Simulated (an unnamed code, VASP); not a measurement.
## MgCdTe2: VASP beside the unnamed code

Aim: how closely do two programs agree when they are given the same cell, functional and k mesh? The cell is generated by rule, not measured, and may not be a known phase. The cell is taken from a series of runs on this material, whose earlier steps may have relaxed, scaled, displaced or heated it; both programs get it as it stands.

Main program and level: unnamed code; plane waves, with VASP 6.6.1 beside it; HSE06.

The structure was built from a prototype and need not be the compound's stable phase.

## Step 1: Starting point

It takes space group P-4m2 (No. 115, tetragonal). Conventional cell: a = 4.578 Å, b = 4.578 Å, c = 12.888 Å, α = 90.00°, β = 90.00°, γ = 90.00°. Cd has 4 Te at 2.81 Å nearest. Nearest to Te lie 4 Cd at 2.81 Å. Nearest to Te lie 2 Mg at 2.79 Å and 2 Cd at 2.81 Å. Te has 4 Mg at 2.79 Å nearest. Nearest to Mg lie 4 Te at 2.79 Å. It derives from CdTe. Farther neighbours and most contacts between anions are not listed.

## Step 2: unnamed code: single point, HSE06

The unnamed code runs on its PAW soft_1 files.

A single point takes one fixed geometry, so differences don't come from the geometry; what else differs is listed under the comparison.

input.yaml

```yaml
crystal:
  lattice:
    - [4.5779515714, 0.0, 0.0]
    - [0.0, 4.5780161536, 0.0]
    - [0.0, 0.0, 12.8878503841]
  atoms:
    - { symbol: Cd, position: [0.0, 0.0, 0.0610338182] }
    - { symbol: Te, position: [0.5, 0.0, 0.1872091959] }
    - { symbol: Cd, position: [0.5, 0.5, 0.3133759129] }
    - { symbol: Te, position: [0.0, 0.5, 0.4400467157] }
    - { symbol: Mg, position: [0.0, 0.0, 0.5633272105] }
    - { symbol: Te, position: [0.5, 0.0, 0.6872097008] }
    - { symbol: Mg, position: [0.5, 0.5, 0.8110868444] }
    - { symbol: Te, position: [0.0, 0.5, 0.9343723334] }
kpoints:
  mp_grid: { grid: [4, 4, 2] }
  band_path:
    path:
      - [0.0, 0.0, 0.0]
      - [0.5, 0.0, 0.0]
      - [0.5, 0.5, 0.0]
      - [0.0, 0.5, 0.0]
      - [0.0, 0.0, 0.5]
      - [0.5, 0.0, 0.5]
      - [0.5, 0.5, 0.5]
      - [0.0, 0.5, 0.5]
    npoints: 1
hamiltonian:
  xc: hse06
  pseudopotentials: { kind: paw, paw: { folder: soft_1 } }
scf:
  occupations: { method: fixed }
  n_extra_bands: 6
output:
  eigenvalues: true
```

The run is started by

```bash
dft run input.yaml --threads 4 --pin off --max-ram 17510MiB --backend cpu --events-out ev --progress --plain --runs-dir out
```

Numbers of over 12 decimals in the logs are rounded to 6 here.

Output:

```text
Warning: 4 symmetry operations that the atoms keep within the bar at which the run's group was sought (crystal.symmetry.tolerance 1.0e-5, or twice it) were not taken beside the 4 unitary ones that the detection took (of a slab, those that keep its plane). If the more symmetric cell is meant, write the vectors of crystal.lattice to more decimals, or, with the positions in fractional coordinates, give it by lengths and [...]
scf.n_extra_bands = 6 over 62 filled bands (N_el = 124.0): the run solves 68 bands
Engine: dft, aarch64-unknown-linux-gnu
Pseudopotentials: kind: paw
Pseudopotential: Cd, paw, valence charge 20, recommended cutoff 420 eV (normal), soft_1/Cd.paw
Pseudopotential: Te, paw, valence charge 16, recommended cutoff 420 eV (normal), soft_1/Te.paw
Pseudopotential: Mg, paw, valence charge 10, recommended cutoff 420 eV (normal), soft_1/Mg.paw
Functional definition: HSE06
  parameter a = 0.25
  parameter omega = 0.11/bohr
  exchange = pbe_x - a*pbe_x_sr(omega) + a*exact_x_sr(omega)
  correlation = pbe_c
davidson cushion auto → on  (no smearing: the cushion is to keep the highest requested band from converging to the state above it; pin scf.eigensolver.cushion to override)
Crystal: 8 atoms, lattice volume = 270.103 Å³
Basis set: ecut = 420 eV, 5323 PW (Γ)
Bands: 68, of which v1, the nominal top of the filled ones, is band 62 counted from 1 (61 counted from 0)
Symmetry: 4 space group operations
Space group: Pmm2 (ITA 25), of the structure as read, at distance tolerance 6.5e-5 Å
k-points: 18 of 32
Non-local potential: Cd, projectors of the file, l = 0: 3, l = 1: 2, l = 2: 2, l = 3: 1
Non-local potential: Te, projectors of the file, l = 0: 2, l = 1: 2, l = 2: 2, l = 3: 1
Non-local potential: Mg, projectors of the file, l = 0: 3, l = 1: 2, l = 2: 1
PAW form: soft (Blöchl's): semilocal exchange-correlation on the pseudo side does not see the compensation charge
PAW frozen core: Cd, regenerated for the run's functional, and the local potential with it (the file was generated under x = pbe(κ = 0.804, μ = 0.219515), c = pbe(β = 0.066725))
PAW frozen core: Te, regenerated for the run's functional, and the local potential with it (the file was generated under x = pbe(κ = 0.804, μ = 0.219515), c = pbe(β = 0.066725))
PAW frozen core: Mg, regenerated for the run's functional, and the local potential with it (the file was generated under x = pbe(κ = 0.804, μ = 0.219515), c = pbe(β = 0.066725))
PAW one-centre angular grid: Cd, 590 points (default); XC on 64 Gauss nodes
PAW one-centre angular grid: Te, 590 points (default); XC on 64 Gauss nodes
PAW one-centre angular grid: Mg, 110 points (default); XC on 96 Gauss nodes
Initial density: superposition of atomic densities (chi_scale 0.1, normalization cell, long waves kept (reshape's long-wave potential 0.23 eV rms))
Initial wavefunctions: pseudopotential atomic-orbital guess
Functional: x = pbe(κ = 0.804, μ = 0.219515), c = pbe(β = 0.066725), warm-up for x = pbe(κ = 0.804, μ = 0.219515) + 0.25 (exact − pbe) at short range (hse, ω = 0.207870 Å⁻¹), c = pbe(β = 0.066725); HSE06 as pw.x's `hse` composes it (authors' and Libxc's form: `xc: wpbeh`)
SCF iter   1: F=—  HF=-48282.047593 eV  |F-HF|=—  |Δ(HF+E_count)|=         —  Δρ=2.55e-2  dr2=2.21e0  ethr=1.00e-1  ⟨swp⟩=7.3  Hψ=3359  notcnv=0
preconditioner: auto → none  [insulator: Δε(μ)=1.144 eV  Ē_g=9.079 eV  n_scr=64 (ndim 8)  ℏωp=16.3 eV  f_vac=0.100]
SCF iter   2: F=—  HF=-48282.482994 eV  |F-HF|=—  |Δ(HF+E_count)|=   4.35e-1  Δρ=1.24e-2  dr2=2.60e0  ethr=1.78e-3  ⟨swp⟩=5.9  Hψ=3964  notcnv=0  defer=8
SCF iter   3: F=—  HF=-48282.169895 eV  |F-HF|=—  |Δ(HF+E_count)|=   3.13e-1  Δρ=8.17e-3  dr2=6.53e-1  ethr=1.78e-3  ⟨swp⟩=3.9  Hψ=2930  notcnv=0  defer=2
iter 4 solved again at ethr=4.74e-5 eV; its pass at ethr=5.27e-4 eV (dr2=5.87e-2 eV) is discarded
SCF iter   4: F=—  HF=-48282.100640 eV  |F-HF|=—  |Δ(HF+E_count)|=   6.93e-2  Δρ=4.02e-3  dr2=5.63e-2  ethr=4.74e-5  ⟨swp⟩=2.9  Hψ=5482  notcnv=0
SCF iter   5: F=—  HF=-48282.102617 eV  |F-HF|=—  |Δ(HF+E_count)|=   1.98e-3  Δρ=9.75e-4  dr2=2.70e-3  ethr=4.54e-5  ⟨swp⟩=3.2  Hψ=2815  notcnv=0
SCF iter   6: F=-48282.103787 eV  HF=-48282.103804 eV  |F-HF|=1.77e-5  |Δ(HF+E_count)|=   1.19e-3  Δρ=2.68e-4  dr2=1.47e-4  ethr=2.18e-6  ⟨swp⟩=3.9  Hψ=3392  notcnv=0  defer=2
SCF 1 stopped early in 6 iterations: F = -48282.103787 eV  dr2 = 1.47e-4
  greatest PAW one-centre occupation: 1.000 electrons in one spin orbital (limit 2), on the Cd atom at site 2 (counted from 0), in its partial waves of l = 0
Initial density: handed on by an earlier stage of this run
Initial wavefunctions: those handed on with the density
Functional: x = pbe(κ = 0.804, μ = 0.219515) + 0.25 (exact − pbe) at short range (hse, ω = 0.207870 Å⁻¹), c = pbe(β = 0.066725); HSE06 as pw.x's `hse` composes it (authors' and Libxc's form: `xc: wpbeh`)
Exchange kernel: α = 0.2500, screened, ω = 0.2079 Å⁻¹, Wigner–Seitz truncation, v(0) = 1044.3130 eV·Å³, q-mesh 4×4×2, nearest image of the exchange supercell L = 18.31 Å, pair-density grid 24×24×60, without the augmentation charges, whose exchange is taken in its separable form by FFT convolution over the k-point mesh (sized by the pseudopotential files, 32×32×90 at the most), smooth part of the exact exchange by density-matrix convolution
Frozen-core exchange: fock
SCF iter   1: F=—  HF=-48308.668053 eV  |F-HF|=—  |Δ(HF+E_count)|=         —  Δρ=4.66e-3  dr2=4.20e-2  ethr=1.18e-6  ⟨swp⟩=7.8  Hψ=5998  notcnv=0
preconditioner: auto → none  [insulator: Δε(μ)=2.302 eV  Ē_g=10.718 eV  n_scr=64 (ndim 8)  ℏωp=16.3 eV  f_vac=0.153]
SCF iter   2: F=—  HF=-48308.656319 eV  |F-HF|=—  |Δ(HF+E_count)|=   1.17e-2  Δρ=1.14e-3  dr2=4.28e-3  ethr=1.18e-6  ⟨swp⟩=4.0  Hψ=4468  notcnv=0
SCF iter   3: F=—  HF=-48308.680266 eV  |F-HF|=—  |Δ(HF+E_count)|=   2.39e-2  Δρ=9.48e-4  dr2=1.76e-3  ethr=1.18e-6  ⟨swp⟩=4.3  Hψ=4375  notcnv=0
SCF iter   4: F=—  HF=-48308.679890 eV  |F-HF|=—  |Δ(HF+E_count)|=   3.75e-4  Δρ=1.28e-4  dr2=7.88e-5  ethr=1.18e-6  ⟨swp⟩=3.0  Hψ=3020  notcnv=0
SCF iter   5: F=-48308.680356 eV  HF=-48308.680370 eV  |F-HF|=1.42e-5  |Δ(HF+E_count)|=   4.79e-4  Δρ=9.29e-5  dr2=2.63e-5  ethr=1.99e-8  ⟨swp⟩=5.1  Hψ=4311  notcnv=0
SCF 2 stopped early in 5 iterations: F = -48308.680356 eV  dr2 = 2.63e-5
hybrid outer 1: dexx = +2.775e-2 eV, tail = 2.09e-4 eV
Exchange kernel: α = 0.2500, screened, ω = 0.2079 Å⁻¹, Wigner–Seitz truncation, v(0) = 1044.3130 eV·Å³, q-mesh 4×4×2, nearest image of the exchange supercell L = 18.31 Å, pair-density grid 24×24×60, without the augmentation charges, whose exchange is taken in its separable form by FFT convolution over the k-point mesh (sized by the pseudopotential files, 32×32×90 at the most), smooth part of the exact exchange by density-matrix convolution
Frozen-core exchange: fock
SCF iter   1: F=—  HF=-48308.680118 eV  |F-HF|=—  |Δ(HF+E_count)|=         —  Δρ=3.35e-5  dr2=2.77e-6  ethr=8.44e-7  ⟨swp⟩=3.2  Hψ=2789  notcnv=0
preconditioner: auto → none  [insulator: Δε(μ)=2.355 eV  Ē_g=10.687 eV  n_scr=64 (ndim 8)  ℏωp=16.3 eV  f_vac=0.156]
SCF iter   2: F=—  HF=-48308.680120 eV  |F-HF|=—  |Δ(HF+E_count)|=   2.10e-6  Δρ=1.50e-5  dr2=8.31e-7  ethr=2.08e-9  ⟨swp⟩=4.9  Hψ=4269  notcnv=0
SCF iter   3: F=—  HF=-48308.680120 eV  |F-HF|=—  |Δ(HF+E_count)|=   8.78e-8  Δρ=7.06e-6  dr2=4.21e-7  ethr=5.98e-10  ⟨swp⟩=3.9  Hψ=3182  notcnv=0
SCF iter   4: F=-48308.680120 eV  HF=-48308.680120 eV  |F-HF|=5.77e-8  |Δ(HF+E_count)|=   4.89e-8  Δρ=4.25e-6  dr2=9.83e-8  ethr=2.67e-10  ⟨swp⟩=3.8  Hψ=2927  notcnv=0
SCF 3 converged in 4 iterations: F = -48308.680120 eV  dr2 = 9.83e-8
  greatest PAW one-centre occupation: 1.000 electrons in one spin orbital (limit 2), on the Cd atom at site 0 (counted from 0), in its partial waves of l = 0
hybrid outer 2: dexx = +1.608e-6 eV, tail = 3.02e-7 eV, Δε = 6.88e-3 eV (about 4.39e-4 eV left of the loop's levels)
NSCF: frozen V_eff on 8 k-points
hybrid SCF converged: 2 outer / 9 inner (+6 warm-up), last move |dexx| = 1.61e-6 eV, tail = 3.02e-7 eV
Stability not checked: this state was not tested for a lower state beside it, because the functional holds exact exchange (a hybrid, or Hartree-Fock), whose exchange loop this test does not read (fock_operator; see scf.lower_state_search)
Free energy (F): -48308.680120 eV
Frozen-core exchange: fock
Harris-Foulkes:  -48308.680120 eV  (|F-HF|=5.77e-8)
Internal energy: -48308.680120 eV  (E = F + TS)
E sigma→0 (E₀):  -48308.680120 eV
Fermi energy:    5.450488 eV
--- Per-component energies (eV) ---
  E_band       = -3252.625085
  E_kinetic    = 1711.843663
  E_local      = -20171.296200  (includes V_loc(G=0)·N_el)
  E_nonlocal   = 891.524858
  E_hartree    = 9160.443035
  E_xc         = -686.467322
  E_vxc        = -692.273685  (∫ρ·V_xc dr)
  E_exx        = -460.384362  (= α·E_x^exact, valence–valence)
  E_paw        = -27233.999423  (= ΣΔE_a)
  E_vpaw       = -2392.539003  (= ΣTr[D̂ρ^β])
  E_aug_tail   = 0.000679  (compensation charges beyond the density's cutoff)
  E_ewald      = -11518.348468
  E_core_change = -1.996579  (= ΣΔE_core)
  E_smearing   = -0.000000  (= −TS)
  E_closure    = -0.000000  (closes the sum)
  Σ components = -48308.680120   (vs F -48308.680120, Δ=0.00e0)
--- Band table (eV; the first three rows and the last of 18) ---
  k-point 0: bands = [... 58 lower, 4.4574, 5.4203, 5.4504, 5.4505, 7.8051, 8.8138, 9.2118, 9.7876, ... 2 higher]
  k-point 1: bands = [... 58 lower, 4.8754, 4.8756, 5.2910, 5.2911, 8.5980, 8.9546, 9.1043, 9.2123, ... 2 higher]
  k-point 2: bands = [... 58 lower, 4.5575, 4.6083, 4.8080, 5.3104, 8.9680, 9.2612, 9.5196, 9.7755, ... 2 higher]
  k-point 17: bands = [... 58 lower, 3.5572, 3.5890, 3.6205, 3.6412, 9.2847, 9.5373, 9.5389, 9.7124, ... 2 higher]
```

Run time: 4 min. Hardware: 4 threads of Arm Neoverse V1, shared host; peak memory 7 GiB.

In the SCF lines HF is the Harris–Foulkes energy and dr2 the Hartree energy of the density residual, in eV; the loop may stop once dr2 is under the threshold and the program's other checks hold. Hψ counts applications of the Hamiltonian.

## Step 3: VASP: single point, HSE06

The same cell, functional and mesh now go to VASP, with its own data sets.

Lines of VASP's logs that name or quote its potential files are left out.

The run reads the wave functions of an earlier VASP run, which isn't shown here.

INCAR

```
SYSTEM = MgCdTe2
PREC = Accurate
ENCUT = 400
EDIFF = 1E-06
NELM = 100
ISMEAR = 0
SIGMA = 0.01
LREAL = .FALSE.
ALGO = Normal
LHFCALC = .TRUE.
AEXX = 0.25
GGA = PE
HFSCREEN = 0.208
LASPH = .TRUE.
NBANDS = 34
PRECFOCK = Fast
LORBIT = 11
LWAVE = .FALSE.
LCHARG = .FALSE.
KPAR = 4
NCORE = 4
ISIF = 2
SYMPREC = 1E-04
```

POSCAR

```
MgCdTe2
1.0
    4.5779515714      0.0000000000      0.0000000000
    0.0000000000      4.5780161536      0.0000000000
    0.0000000000      0.0000000000     12.8878503841
Cd Te Mg
2 4 2
Direct
    0.0000000000      0.0000000000      0.0610338182
    0.5000000000      0.5000000000      0.3133759129
    0.5000000000      0.0000000000      0.1872091959
    0.0000000000      0.5000000000      0.4400467157
    0.5000000000      0.0000000000      0.6872097008
    0.0000000000      0.5000000000      0.9343723334
    0.0000000000      0.0000000000      0.5633272105
    0.5000000000      0.5000000000      0.8110868444
```

KPOINTS

```
Automatic mesh
0
Gamma
4 4 2
0 0 0
```

Potentials, in the order of the species: Cd, Te and Mg (PBE family, release 64).

The run is started by

```bash
mpirun -np 16 vasp_std
```

Output:

```text
[banner, memory and clock lines left out]
running   16 mpi-ranks, on    1 nodes
 distrk:  each k-point on    4 cores,    4 groups
 distr:  one band on    4 cores,    1 groups

 POSCAR found type information on POSCAR CdTeMg
 POSCAR found :  3 types and       8 ions
 LDA part: xc-table for (Slater+PW92), standard interpolation
 found WAVECAR, reading the header
 POSCAR, INCAR and KPOINTS ok, starting setup
 FFT: planning ... GRIDC
 FFT: planning ... GRID_SOFT
 FFT: planning ... GRID
 reading WAVECAR
 the WAVECAR file was read successfully
 initial charge from wavefunction
 entering main loop
       N       E                     dE             d eps       ncg     rms          rms(c)
DAV:   1    -0.270918066820E+02   -0.27092E+02   -0.43856E+00   816   0.112E+01    0.190E+01
DAV:   2    -0.271187032593E+02   -0.26897E-01   -0.15844E-01   870   0.313E+00    0.124E+01
DAV:   3    -0.271162697673E+02    0.24335E-02   -0.11316E-02  1018   0.761E-01    0.771E+00
DAV:   4    -0.271154145531E+02    0.85521E-03   -0.99085E-04   908   0.195E-01    0.463E+00
DAV:   5    -0.271151544478E+02    0.26011E-03   -0.24238E-04   880   0.775E-02    0.277E+00
DAV:   6    -0.271150865246E+02    0.67923E-04   -0.66187E-05   890   0.402E-02    0.166E+00
DAV:   7    -0.271150697870E+02    0.16738E-04   -0.13739E-05   888   0.200E-02    0.989E-01
DAV:   8    -0.271150673861E+02    0.24009E-05   -0.41740E-06   884   0.113E-02    0.587E-01
DAV:   9    -0.271150694123E+02   -0.20262E-05   -0.14438E-06   598   0.676E-03    0.350E-01
DAV:  10    -0.271150716299E+02   -0.22176E-05   -0.79936E-07   554   0.478E-03    0.207E-01
DAV:  11    -0.271150730921E+02   -0.14622E-05   -0.28367E-07   478   0.290E-03    0.123E-01
DAV:  12    -0.271150742609E+02   -0.11688E-05   -0.11926E-07   470   0.193E-03    0.725E-02
DAV:  13    -0.271150748032E+02   -0.54237E-06   -0.47121E-08   452   0.131E-03
   1 F= -.27115075E+02 E0= -.27115075E+02  d E =-.194383E-39
```

(Part 1 of 2 ends here.)

[Lines on the potential files, build, host, timing and source positions are cut from VASP's logs without a mark.]

[Logs are printed without paths, hosts, clocks, repeated set-up lines and the standing remarks that a program may print on its own settings, such as how far it seeks lower states.]

[Hosts, paths, dates, database ids (printed as entryN), source tags and the programs' standing remarks are cut or masked in the printed files.]

[VASP runs that did not converge can be left out without a line of their own.]
